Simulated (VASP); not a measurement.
Input of a VASP 6.6.1 run:

File INCAR:

```
SYSTEM = VSe
ALGO     = Normal         ! electronic algorithm
EDIFF    = 1E-6           ! SCF threshold, eV
ENCUT    = 520            ! plane-wave cutoff, eV
GGA      = PE             ! functional
ISIF     = 2              ! what is computed and relaxed
ISMEAR   = 0              ! smearing method
ISPIN    = 2              ! spin polarisation
LASPH    = .True.         ! aspherical terms in the spheres
LCHARG   = .False.        ! write CHGCAR
LDAU     = .True.         ! DFT+U
LDAUJ    = 0 0          
LDAUL    = 2 -1           ! shell
LDAUPRINT= 1            
LDAUTYPE = 2            
LDAUU    = 4 0            ! U, eV
LMAXMIX  = 4              ! l up to which the mixer works
LORBIT   = 11             ! projections on sites
LREAL    = .False.        ! projectors in reciprocal space
LWAVE    = .False.        ! write WAVECAR
MAGMOM   = 2 -2 0 0       ! initial moments
NBANDS   = 31             ! bands
NELM     = 100            ! most SCF steps
PREC     = Accurate       ! precision mode
SIGMA    = 0.05           ! smearing width, eV
```

The input KPOINTS:

```
k-points
0
Gamma
  6 6 3
  0 0 0
```

File POSCAR:

```
VSe
1.0
    3.3195141700      0.0000000000      0.0000000000
    0.0000000000      3.3195141700      0.0000000000
    0.0000000000      0.0000000000      6.6390283400
V Se
2 2
Direct
    0.0000000000      0.0000000000      0.0000000000
    0.0000000000      0.0000000000      0.5000000000
    0.5000000000      0.5000000000      0.2500000000
    0.5000000000      0.5000000000      0.7500000000
```

Potentials or basis: VASP PAW PBE potentials, release 64 (V_sv, Se).

Command:

```sh
$ cat potpaw_PBE.64/V_sv/POTCAR potpaw_PBE.64/Se/POTCAR > POTCAR
$ mpirun -np 1 vasp_std > vasp.out
```

Estimate the net moment.

0.00 μB per cell.

What does it give for the site moments?

V +2.77, -2.77; Se +0.00 μB.

Eigenvalues of the final occupation matrices:
```csv
site,spin,trace,eigenvalues
site 1 d,1,2.93,0.11 0.57 0.57 0.82 0.85
site 1 d,2,0.17,0.01 0.02 0.04 0.04 0.05
site 2 d,1,0.17,0.01 0.02 0.04 0.04 0.05
site 2 d,2,2.93,0.11 0.57 0.57 0.82 0.85
```

The state reached can hang on the start; a lower one may exist.

Time and hardware: the PBE+U single point behind this (4 atoms in its input) took 2 min (wall time) on one MPI rank of Intel Xeon Platinum 8259CL (Skylake/Cascade Lake). The host was shared, so the time is rough.
